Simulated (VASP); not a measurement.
**LuP in VASP 6.6.1, single-point calculation**

INCAR

```
NBANDS = 14
EDIFF = 1E-7
LREAL = .FALSE.
NELM = 4
ENCUT = 520
NSW = 0
SIGMA = 0.02
IBRION = -1
LASPH = .TRUE.
GGA = PE
LCHARG = .FALSE.
LWAVE = .FALSE.
PREC = Accurate
ISIF = 2
ISMEAR = -1
```

KPOINTS

```
KPOINTS created by Atomic Simulation Environment
0
Gamma
8 8 8
0 0 0
```

POSCAR

```
Lu P
 1.0000000000000000
     0.0000000000000000    3.0687482069316721    3.0687482069316721
     3.0687482069316721    0.0000000000000000    3.0687482069316721
     3.0687482069316721    3.0687482069316721    0.0000000000000000
 Lu  P
   1   1
Cartesian
  0.0000000000000000  0.0000000000000000 -0.0000000000000000
  1.5343741034658360  1.5343741034658360  1.5343741034658360
```

The recommended PBE PAW datasets give the neutral cell 14 valence electrons.

Command

```
mpirun -np 1 vasp_std
```

OSZICAR

```
N       E                     dE             d eps       ncg     rms          rms(c)
DAV:   1     0.415265240374E+02    0.41527E+02   -0.62323E+03  1218   0.985E+02
DAV:   2    -0.105899803263E+02   -0.52117E+02   -0.48641E+02  1396   0.371E+02
DAV:   3    -0.128735893334E+02   -0.22836E+01   -0.22738E+01  1302   0.508E+01
DAV:   4    -0.128961602769E+02   -0.22571E-01   -0.22561E-01  1140   0.376E+00
   1 F= -.12896160E+02 E0= -.12896160E+02  d E =-.859600E-11
```

Standard output (part)

```
POSCAR found type information on POSCAR LuP
 POSCAR found :  2 types and       2 ions
 LDA part: xc-table for (Slater+PW92), standard interpolation
 POSCAR, INCAR and KPOINTS ok, starting setup
 WAVECAR not read
 entering main loop
|     The electronic self-consistency was not achieved in the given           |
|     number of steps (NELM). The forces and other quantities evaluated       |
|     might not be reliable so examine the results carefully. If you find     |
|     spurious results, we suggest increasing NELM, if you were close to      |
|     convergence or switching to a different ALGO or adjusting the           |
|     density mixing parameters otherwise.                                    |
```

It didn't converge.

Task: What is wrong with this input?

Result: Too few electronic steps. It didn't converge.

Timing: the VASP run behind this (2 atoms in its input) lasted 9.6 s of wall time on one MPI rank of Intel Xeon Platinum 8488C. The host was shared, so the time is rough.
